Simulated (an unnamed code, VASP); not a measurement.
# Si32TeO63 (Te_O): VASP beside the unnamed code, part 2 of 2

Aim: how closely do two programs agree when they are given the same cell, functional and k mesh? Of the first pair: The structure shown is the start of the unnamed-code relaxation below; VASP solves that cell, so the two are compared at the walk's first step.

VASP 6.6.1 and the unnamed code.

So far. Step 3 (VASP: single point, r2SCAN, start cell, pair 1): The run ends at a pressure of 15.52 GPa, with forces up to 38 eV/Å.

## Step 4: Comparison

Known differences besides the potentials themselves: VASP starts from the moments at which the unnamed code ended; VASP keeps PBE cores, the unnamed code makes them for the functional; fixed occupations in the unnamed code, narrow Gaussian smearing in VASP; the cutoff is 500 eV in the unnamed code and 580 eV in VASP (PREC = Accurate, projectors in real space). Total energies have different zeros and are not compared.

Forces on 7 of the 96 atoms, those with the largest forces and the largest differences (eV/Å; atoms numbered as in POSCAR):

```csv
atom,"unnamed code x, y, z","VASP x, y, z"
Si6,"0.315, 0.567, -3.644","0.326, 0.547, -3.694"
Si12,"27.286, -27.379, -0.075","26.964, -27.020, -0.060"
Si15,"0.219, -0.895, -3.732","0.210, -0.894, -3.758"
Si17,"1.313, -2.920, -1.289","1.330, -2.952, -1.295"
Si26,"-17.660, 17.945, 28.496","-17.581, 17.881, 28.392"
Si29,"-13.234, 12.920, -20.557","-13.163, 12.868, -20.408"
Te96,"5.777, -4.189, -5.578","5.985, -4.433, -5.592"
```

The forces differ by 40 meV/Å r.m.s., which is 1.1 % of the r.m.s. force of 3.732 eV/Å (both taken over all components). Moments aren't recorded for both runs of this pair, so they may hold unlike magnetic states. The cell carries a charge of +1 e against a uniform background, so its pressure also hangs on how the neutralising background is counted, and in a defect's cell a gap may be the spacing between its levels.

## Step 5: unnamed code: relaxation, r2SCAN

This run makes the geometry at which the two programs are then compared.

The structure compared here is the end of the unnamed-code relaxation.

This is the run of step 2 again, met here at its other cell.

## Step 6: VASP: single point, r2SCAN, relaxed atoms in a fixed cell, pair 2

The same cell, functional and mesh now go to VASP, with its own data sets.

Input file INCAR:

```
SYSTEM = Si32TeO63
PREC = Accurate
ENCUT = 580
EDIFF = 1E-06
NELM = 200
ISMEAR = 0
SIGMA = 0.01
LREAL = Auto
ALGO = Normal
METAGGA = R2SCAN
LASPH = .TRUE.
NELECT = 511
NBANDS = 328
ISPIN = 2
MAGMOM = -0 -0 -0 0 -0 -0 -0 0 -0 0 0 0 -0 -0 -0 -0 -0 -0 -0 0 -0 -0 0 -0 -0 -0 -0 0 -0 -0 -0 0 0 0 -0 -0 -0 0 -0 0 0 -0 -0 0 -0 -0 -0 -0 -0 0.02 0 0 0 -0 -0 0 0 0 -0 0.02 0 -0 -0 0.06 0.03 -0 0.01 -0 0 -0 -0 -0 0 0 0 0 0.01 0 -0 -0 0 0.05 0.02 0.02 -0 0 0 0.05 0 0 -0 0 0 0 0 0.23
LORBIT = 11
LWAVE = .FALSE.
LCHARG = .FALSE.
ISIF = 2
ISYM = 0
NUPDOWN = 1
GGA_COMPAT = .FALSE.
LMIXTAU = .TRUE.
NCORE = 2
```

Input file POSCAR:

```
Si32TeO63
1.0
    0.0000000000      8.3695907200      5.3368095000
    8.3695907200      0.0000000000      5.3368095000
    8.3695907200      8.3695907200      0.0000000000
Si O Te
32 63 1
Direct
    0.0028757287      0.0056511524      0.9963963885
    0.2456588909      0.2624246766      0.2457058835
[... 1 atom line left out ...]
    0.3739836473      0.3722536405      0.3747168706
[... 1 atom line left out ...]
    0.2438434259      0.2465838497      0.7554442544
[... 1 atom line left out ...]
    0.3761389692      0.3731751744      0.8766262341
[... 1 atom line left out ...]
    0.2496127787      0.7495916572      0.2490543117
[... 1 atom line left out ...]
    0.3374944636      0.9121445936      0.3643765359
[... 1 atom line left out ...]
    0.2468897382      0.7511887539      0.7513903267
    0.1178678144      0.6259383050      0.6289020019
[... 1 atom line left out ...]
    0.4998800606      0.9998908754      0.9987117649
[... 1 atom line left out ...]
    0.6236405965      0.1315577197      0.1232728893
    0.8780399205      0.3714591091      0.3752438013
    0.4983988697      0.0025967852      0.4998690346
[... 4 atom lines left out ...]
    0.7873601824      0.7442636456      0.2238349458
    0.6279724064      0.6215934848      0.1223924041
    0.8766055087      0.8733288972      0.3763335063
    0.5052976068      0.4619434258      0.5050067700
[... 1 atom line left out ...]
    0.6336736773      0.6159513073      0.6297087983
    0.8770712334      0.8754642432      0.8718571159
[... 6 atom lines left out ...]
    0.2045577950      0.0449801668      0.3740867700
[... 6 atom lines left out ...]
    0.2753882542      0.4605183120      0.6306676704
[... 1 atom line left out ...]
    0.4693873866      0.2588981052      0.6345281427
[... 1 atom line left out ...]
    0.2341974161      0.7581561094      0.4056585829
[... 3 atom lines left out ...]
    0.2780449124      0.9715078102      0.1256324243
    0.2244803745      0.5278484870      0.3757138251
    0.4729628642      0.7764821433      0.1310517621
[... 3 atom lines left out ...]
    0.2245007862      0.7600425235      0.6059022691
[... 1 atom line left out ...]
    0.2769282096      0.9725580818      0.6257093241
    0.2239610204      0.5292439045      0.8705995556
    0.4715012590      0.7781487675      0.6208186929
    0.4914574219      0.0152569797      0.1484800901
[... 1 atom line left out ...]
    0.4894857634      0.0248108226      0.3409852101
[... 2 atom lines left out ...]
    0.7791356887      0.4703789873      0.1257789949
    0.7203358370      0.0255239729      0.3742540430
[... 6 atom lines left out ...]
    0.7819195155      0.4675965911      0.6280657725
    0.7215863373      0.0250578228      0.8786215196
[... 1 atom line left out ...]
    0.5001012453      0.5000144643      0.1523567113
    0.7658430699      0.7397646227      0.4058707393
    0.5033451053      0.4914558608      0.3465567645
    0.7575887753      0.7461682682      0.0925013118
    0.7888086458      0.9740284379      0.1174797609
    0.7332761691      0.5161021201      0.3701335025
    0.9905926881      0.7801692074      0.1133578141
    0.5097156439      0.4842616082      0.6617535348
    0.7495531712      0.7494464260      0.9030597397
[... 6 atom lines left out ...]
    0.5158322159      0.7329845790      0.4060409799
```

Input file KPOINTS:

```
Points of the shifted mesh
1
Reciprocal
 0.2500000000  0.2500000000  0.2500000000 1
```

The projector-augmented-wave data sets are Si, O and Te (PBE family, release 64).

Run with:

```sh
mpirun -np 8 vasp_std
```

Numbers of over 12 decimals in the logs are rounded to 6 here.

Log:

```text
[banner, memory and clock lines left out]
running    8 mpi-ranks, on    1 nodes
[...]
[... a notice as in an earlier step ...]

 LDA part: xc-table for (None), standard interpolation
 POSCAR, INCAR and KPOINTS ok, starting setup
[...]
entering main loop
       N       E                     dE             d eps       ncg     rms          rms(c)
DAV:   1     0.280353122297E+04    0.28035E+04   -0.31287E+05  1312   0.172E+03
DAV:   2    -0.973710352589E+03   -0.37772E+04   -0.36745E+04  1544   0.370E+02
DAV:   3    -0.117255470699E+04   -0.19884E+03   -0.19748E+03  1584   0.849E+01
DAV:   4    -0.117506366489E+04   -0.25090E+01   -0.24978E+01  1568   0.103E+01
DAV:   5    -0.117510269078E+04   -0.39026E-01   -0.38956E-01  1544   0.117E+00BRMIX: very serious problems
 the old and the new charge density differ
 old charge density:   512.00000 new  511.00000
    0.737E+01
DAV:   6    -0.102321505683E+04    0.15189E+03   -0.18649E+02  1488   0.227E+01    0.425E+01
DAV:   7    -0.949337606044E+03    0.73877E+02   -0.27452E+01  1504   0.127E+01    0.150E+01
DAV:   8    -0.977001076674E+03   -0.27663E+02   -0.20604E+01  1440   0.926E+00    0.910E+00
DAV:   9    -0.947337020881E+03    0.29664E+02   -0.86755E+00  1392   0.681E+00    0.288E+00
[...]
DAV:  19    -0.952540497093E+03   -0.80295E-04   -0.85746E-06  1408   0.877E-03    0.690E-03
DAV:  20    -0.952540516725E+03   -0.19632E-04   -0.39099E-06  1240   0.605E-03    0.261E-03
DAV:  21    -0.952540516863E+03   -0.13817E-06   -0.73191E-07   848   0.285E-03
   1 F= -.95254052E+03 E0= -.95254052E+03  d E =-.733931E-17  mag=     1.0000
```

Parts of OUTCAR (step 6):

```text
  Total       33.3565601     39.3140075     40.7076278    -21.9083106      0.0660787      0.0432371
  in kB       71.4778864     84.2437634     87.2300736    -46.9460797      0.1415963      0.0926503
  external PRESSURE =      80.9839078 kB  Pullay stress =       0.0000000 kB

 POSITION                                       TOTAL-FORCE (eV/Angst)
 -----------------------------------------------------------------------------------
      8.38673      8.36350      0.04551        -0.022792      0.018023     -0.017905
      4.25284      4.11252      2.71155        -0.015167      0.014700     -0.037213
      2.09590      2.08107      1.33192         0.014864      0.019232      0.002378
      6.25184      6.26632      3.98253        -0.000250     -0.007149      0.017085
      4.25336     12.48279      5.28871        -0.012957      0.016107      0.034353
      8.38657      8.36363      2.61732        -0.018890      0.017776      0.018576
      6.28240      6.27471      1.33117        -0.013673     -0.015969      0.001256
     10.46033     10.48513      3.99895         0.009385      0.010696     -0.013537
     12.54786      8.38138      2.67270        -0.007535     -0.014307     -0.010339
      8.35826      4.17364      5.33256        -0.005302      0.003146      0.001394
      6.23672      2.13322      4.02697         0.001333     -0.001989      0.010001
[...]
7.41743      9.23509      6.66769         0.008520     -0.006818     -0.001282
      7.47846      9.23961      9.45022        -0.016978      0.021988      0.016697
[...]
-----------------------------------------------------------------------------------
    total drift:                                0.006273      0.004374      0.004509

  FREE ENERGIE OF THE ION-ELECTRON SYSTEM (eV)
  ---------------------------------------------------
  free  energy   TOTEN  =      -952.5405168633 eV

  energy  without entropy=     -952.5405168633  energy(sigma->0) =     -952.54051686

 magnetization (x)
# of ion       s       p       d       tot
------------------------------------------
    1       -0.000  -0.000   0.000  -0.000
    2       -0.000  -0.000   0.000  -0.000
    3        0.000  -0.000   0.000  -0.000
    4        0.000   0.001   0.000   0.001
    5       -0.000  -0.000   0.000  -0.000
    6       -0.000  -0.000   0.000  -0.000
    7       -0.000  -0.000   0.000  -0.000
    8        0.001   0.001   0.000   0.002
    9       -0.000  -0.000   0.000  -0.000
   10        0.000   0.000   0.000   0.000
   11        0.000   0.000   0.000   0.000
   12       -0.000  -0.001   0.000  -0.001
   13       -0.000  -0.000   0.000  -0.000
[...]
--------------------------------------------------
tot          0.067   0.719  -0.002   0.784

[... 1 part as in an earlier step ...]

[... 2 further parts left out ...]
[key lines of the parts left out:]
E-fermi :   9.1570
```

The run ends at a pressure of 8.10 GPa, with forces up to 0.066 eV/Å.

## Step 7: Comparison

What differs besides the data sets and the points named for the pairs above, as far as they apply: site moments are counted in spheres of each program's own size. Total energies have different zeros and are not compared.

The two programs side by side:

```csv
quantity,unnamed code,VASP,difference
"total moment, fixed by the input (μB)",1.00,1.00,0.00
moment on Te96 (μB),0.23,0.49,-0.26
moment on O64 (μB),0.06,0.06,0.00
moment on O88 (μB),0.05,0.05,0.00
```

The largest component of a force difference here is 53 meV/Å. The cell carries a charge of +1 e against a uniform background, so its pressure also hangs on how the neutralising background is counted, and in a defect's cell a gap may be the spacing between its levels. The total moments and the pattern agree; the site moments differ because the programs count them in spheres of different size.

## Step 8: Summary of results

```yaml
r_m_s_force_difference_single_point_r2scan_start_cell_pair_1: 1.1 % of the r.m.s. force
r_m_s_force_difference_single_point_r2scan_relaxed_atoms_in_a_fixed_cell_pair_2: 16 meV/Å
```

In words: The r.m.s. force difference is 16 meV/Å (single point, r2SCAN, relaxed atoms in a fixed cell, pair 2), beyond the 12 meV/Å picked in this series as the mark of a large difference. The data sets hold unlike numbers of valence electrons (521 in the unnamed code and 511 in VASP), so part of the differences may come from the potentials. What causes the difference of the single point, r2SCAN, relaxed atoms in a fixed cell, pair 2 pair stays open here. Such differences can come from data sets, numerical settings and the points named under the comparisons, not from the functional's error against experiment.

[Lines on the potential files, build, host, timing and source positions are cut from VASP's logs without a mark.]

[Logs are printed without paths, hosts, clocks, repeated set-up lines and the standing remarks that a program may print on its own settings, such as how far it seeks lower states.]

[Hosts, paths, dates, database ids (printed as entryN), source tags and the programs' standing remarks are cut or masked in the printed files.]

[VASP runs that did not converge can be left out without a line of their own.]
